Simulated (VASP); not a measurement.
A cell of GdGa2 (space group P6/mmm) near equilibrium:

```xyz
3
Lattice="4.1760 0.0000 0.0000 -2.0880 3.6165 0.0000 0.0000 0.0000 4.0489" Properties=species:S:1:pos:R:3 pbc="T T T"
Gd     0.0000     0.0000     0.0000
Ga     2.0880     1.2055     2.0245
Ga     0.0000     2.4110     2.0245
```

Method: PBEsol GGA, VASP's PBE PAW potentials (set 64) (plane waves; VASP).

The 4f electrons are frozen in the core of the lanthanide potential, so the 4f levels and their magnetism are missing.

```
run               ΔE (meV/atom)    σxx    σyy   σzz  largest shear component, with its sign (GPa)  largest force (eV/Å)
----------------  -------------  -----  -----  ----  --------------------------------------------  --------------------
as it is                    0.0   0.02   0.02  0.60                                          0.00                 0.000
after one change           52.8  11.14  11.14  7.71                                          0.00                 0.000
```
Stress is in GPa, positive when the cell is compressed.

Question: Which change was made?
A) atom 2 (Ga) moved by -0.050 Å along x
B) atom 1 (Gd) moved by 0.100 Å along z
C) isotropic strain of -3.0 %
D) atom 3 (Ga) moved by 0.150 Å along z

Answer: C, isotropic strain of -3.0 %

The structure comes from a computed database's GdGa2 entry (P6/mmm); how it stands against other phases isn't given here. The electron count is odd and the run is not spin-polarised, which forces a metal.
